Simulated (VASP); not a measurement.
Computed with LDA (Ceperley-Alder, Perdew-Zunger), VASP's LDA PAW potentials (set 64) (plane waves; VASP).

The input files of a VASP run:

POSCAR:
```
TiN
1.0
  0.0000000000   2.0334023256   2.0334023256
  2.0334023256   0.0000000000   2.0334023256
  2.0334023256   2.0334023256   0.0000000000
Ti N
1 1
Cartesian
  0.0000000000   0.0000000000   0.0000000000
  2.0334023256   2.0334023256   2.0334023256
```

INCAR:
```
ALGO = Normal
EDIFF = 1E-6
EDIFFG = -0.02
ENCUT = 620
IBRION = 2
ISIF = 3
ISMEAR = 1
LASPH = .TRUE.
LCHARG = .FALSE.
LMAXMIX = 4
LREAL = .FALSE.
LWAVE = .FALSE.
NELM = 100
NSW = 40
PREC = Accurate
PSTRESS = 300
SIGMA = 0.1
SYSTEM = TiN
```

File KPOINTS:
```
Automatic
0
Gamma
 15 15 15
```

POTCAR, in this order: Ti_sv N (LDA.64 set). Program: vasp_std.

Question: Predict the energy per atom (σ→0), pressure, band gap (on the k-mesh).

Answer: 
- energy per atom (σ→0): -10.775 eV/atom
- band gap (on the k-mesh): none (metal, semimetal or under 0.01 eV)
- pressure: 297.5 kbar

**OSZICAR**
```
...
DAV:   8    -0.215957488294E+02   -0.25208E-01   -0.63801E-01  3116   0.115E+01    0.359E+00
DAV:   9    -0.215528268103E+02    0.42922E-01   -0.11452E-01  3140   0.556E+00    0.101E+00
DAV:  10    -0.215512976296E+02    0.15292E-02   -0.50629E-02  3076   0.370E+00    0.586E-01
DAV:  11    -0.215497232867E+02    0.15743E-02   -0.73627E-03  2976   0.148E+00    0.887E-02
DAV:  12    -0.215496897939E+02    0.33493E-04   -0.54468E-04  4468   0.351E-01    0.295E-02
DAV:  13    -0.215496860616E+02    0.37324E-05   -0.65345E-05  3468   0.116E-01    0.618E-03
DAV:  14    -0.215496860838E+02   -0.22221E-07   -0.19757E-06  2628   0.195E-02
   1 F= -.18401136E+02 E0= -.18401207E+02  d E =-.184011E+02
```

The compound is TiN in the rock salt structure. It was relaxed first under an external pressure of 30 GPa. The electron count is odd and the run is not spin-polarised, which forces a metal.
